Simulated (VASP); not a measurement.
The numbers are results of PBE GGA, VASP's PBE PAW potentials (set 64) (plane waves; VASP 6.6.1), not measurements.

VASP input:

**INCAR**
```
SYSTEM = GeO2
PREC = Accurate
ENCUT = 520
EDIFF = 1E-7
NELM = 100
ALGO = Normal
LREAL = .FALSE.
LASPH = .TRUE.
ISMEAR = 0
SIGMA = 0.05
GGA = PE
LMAXMIX = 4
LWAVE = .FALSE.
LCHARG = .FALSE.
ISIF = 4
IBRION = 2
NSW = 30
EDIFFG = -0.01
```

File POSCAR:
```
GeO2
1.0
  4.4860945074   0.0000000000   0.0000000000
  0.0000000000   4.4860945074   0.0000000000
  0.0000000000   0.0000000000   2.9094327328
Ge O
2 4
Cartesian
  0.0000000000   4.4860945074   0.0000000000
  2.2430472537   2.2430472537   1.4547163664
  1.3768349203   1.3768349203   2.9094327328
  3.6198821740   0.8662123334   1.4547163664
  0.8662123334   3.6198821740   1.4547163664
  3.1092595871   3.1092595871   0.0000000000
```

KPOINTS:
```
Automatic mesh
0
Gamma
5 5 8
0 0 0
```

POTCAR, in this order: Ge_d O (PBE.64 set). Program: vasp_std.

Estimate the energy per atom (σ→0), band gap (on the k-mesh).

```
Item                               Value
------------------------  --------------
energy per atom (σ→0)     -6.413 eV/atom
band gap (on the k-mesh)         1.19 eV
```

### OSZICAR
```
...
       N       E                     dE             d eps       ncg     rms          rms(c)
DAV:   1    -0.384778994132E+02   -0.25503E-04   -0.21895E-02  2254   0.927E-01    0.437E-02
DAV:   2    -0.384779360687E+02   -0.36655E-04   -0.73451E-04  2441   0.217E-01    0.256E-02
DAV:   3    -0.384779183306E+02    0.17738E-04   -0.22329E-05  2714   0.603E-02    0.102E-02
DAV:   4    -0.384779166287E+02    0.17020E-05   -0.11548E-05  2685   0.323E-02    0.242E-03
DAV:   5    -0.384779165785E+02    0.50199E-07   -0.20898E-06  2134   0.139E-02    0.938E-04
DAV:   6    -0.384779165952E+02   -0.16768E-07   -0.73908E-08  1478   0.488E-03
   2 F= -.38477917E+02 E0= -.38477917E+02  d E =-.426709E-04
```

The compound is GeO2 in the rutile structure. This run relaxes it. Symmetry was kept, so distortions that lower it aren't found.
